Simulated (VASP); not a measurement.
Here is the system:

```xyz
2
Lattice="1.8149 -3.1436 0.0000 1.8149 3.1436 0.0000 0.0000 0.0000 5.5908" Properties=species:S:1:pos:R:3 pbc="T T T"
Dy     1.8149     1.0479     1.3977
Dy     1.8149    -1.0479     4.1931
```

Calculation: PBE GGA, VASP's PBE PAW potentials (set 64) (plane waves; VASP 6.6.1). Settings: 480 eV cut-off, 10×10×6 Γ-centred mesh, first-order Methfessel-Paxton smearing of 0.10 eV, potentials Dy_3.

The 4f electrons are frozen in the core of the lanthanide potential, so the 4f levels and their magnetism are missing; the runs are not spin-polarised.

Each row applies one change to this cell, which was relaxed at other settings and keeps the small stress of the first row; at a fixed cut-off the stress holds a Pulay part, so it need not integrate to ΔE exactly. Stress is in GPa, positive when the cell is compressed.

| change | ΔE (meV/atom) | σxx | σyy | σzz | largest shear component, with its sign (GPa) | largest force (eV/Å) |
|---|---|---|---|---|---|---|
| none | 0.0 | 0.08 | 0.08 | 0.11 | 0.00 | 0.000 |
| isotropic strain of -1.5 % | 9.7 | 2.04 | 2.04 | 2.30 | 0.00 | 0.000 |
| uniaxial strain of +4.0 % along z | [?] | [?] | [?] | [?] | [?] | [?] |
| uniaxial strain of -1.0 % along x with the ions relaxed | 1.0 | 0.88 | 0.28 | 0.37 | 0.00 | 0.007 |
| uniaxial strain of -1.0 % along y with the ions relaxed | 1.0 | 0.29 | 0.87 | 0.37 | 0.00 | 0.007 |
| biaxial strain of -3.0 % in the xz plane | 21.4 | 3.59 | 1.51 | 3.74 | 0.00 | 0.059 |
| biaxial strain of -1.5 % in the xz plane | 5.6 | 1.76 | 0.76 | 1.82 | 0.00 | 0.027 |
| uniaxial strain of -4.0 % along y | [?] | [?] | [?] | [?] | [?] | [?] |
| atom 2 (Dy) moved by -0.150 Å along y | 7.4 | 0.45 | -0.62 | 0.36 | 0.00 | 0.183 |

Task: Some entries are withheld; supply them.

Result: 
- uniaxial strain of -4.0 % along y, ΔE (meV/atom): 14.2
- uniaxial strain of -4.0 % along y, σxx: 0.76
- uniaxial strain of -4.0 % along y, σyy: 3.52
- uniaxial strain of -4.0 % along y, σzz: 1.26
- uniaxial strain of -4.0 % along y, largest shear component, with its sign (GPa): 0.00
- uniaxial strain of -4.0 % along y, largest force (eV/Å): 0.057
- uniaxial strain of +4.0 % along z, ΔE (meV/atom): 11.6
- uniaxial strain of +4.0 % along z, σxx: -0.83
- uniaxial strain of +4.0 % along z, σyy: -0.83
- uniaxial strain of +4.0 % along z, σzz: -2.96
- uniaxial strain of +4.0 % along z, largest shear component, with its sign (GPa): 0.00
- uniaxial strain of +4.0 % along z, largest force (eV/Å): 0.000

Failed runs are left out, and for metals the shear rows, which the mesh's noise covers.

The compound is Dy in the hcp structure.
